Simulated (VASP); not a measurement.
OSZICAR of a VASP run on NiAl (CsCl type):

**OSZICAR**
```
       N       E                     dE             d eps       ncg     rms          rms(c)
DAV:   1     0.383220792710E+02    0.38322E+02   -0.56192E+03  1712   0.132E+03
DAV:   2    -0.107695050157E+02   -0.49092E+02   -0.46594E+02  1694   0.204E+02
DAV:   3    -0.119575290099E+02   -0.11880E+01   -0.11751E+01  1990   0.408E+01
DAV:   4    -0.119765054733E+02   -0.18976E-01   -0.18971E-01  1954   0.464E+00
DAV:   5    -0.119770837747E+02   -0.57830E-03   -0.57829E-03  1922   0.860E-01    0.122E+01
DAV:   6    -0.135915336788E+02   -0.16144E+01   -0.55997E+01  1880   0.131E+02    0.150E+01
DAV:   7    -0.105229004689E+02    0.30686E+01   -0.16102E+01  1856   0.781E+01    0.104E+00
DAV:   8    -0.105186400692E+02    0.42604E-02   -0.34915E-01  2004   0.741E+00    0.104E+00
DAV:   9    -0.105043783198E+02    0.14262E-01   -0.53717E-02  1948   0.385E+00    0.174E-01
DAV:  10    -0.105041007204E+02    0.27760E-03   -0.95011E-04  1900   0.444E-01    0.914E-02
DAV:  11    -0.105040890767E+02    0.11644E-04   -0.61706E-05  2446   0.118E-01    0.269E-02
DAV:  12    -0.105040873298E+02    0.17469E-05   -0.36912E-06  1284   0.336E-02    0.323E-03
DAV:  13    -0.105040870880E+02    0.24184E-06   -0.38996E-07   876   0.632E-03
   1 F= -.90753087E+01 E0= -.90753423E+01  d E =-.907531E+01
```

Question: Which electronic solver shows in the log?

Answer: It is blocked Davidson (ALGO = Normal, or the opening steps of other solvers). The INCAR had ALGO = Normal.

Question: How was spin treated?

Answer: Without spin polarisation: there is no mag entry.

Question: Can the final energy be trusted as converged?

Answer: The run converged. It stopped with EDIFF = 1E-6, NELM = 100, NSW = 40 and EDIFFG = -0.02 after 1 ionic step (PBE GGA, plane waves, VASP's PBE PAW potentials (set 64)).

The compound is NiAl in the CsCl type structure. This run is a relaxation under an external pressure of 10 GPa (PSTRESS = 100), so F and E0 in the last line include the pressure–volume term; the energy without it is that of the last DAV line. The run is not spin-polarised, so no magnetic state was tried. The electron count is odd and the run is not spin-polarised, which forces a metal.
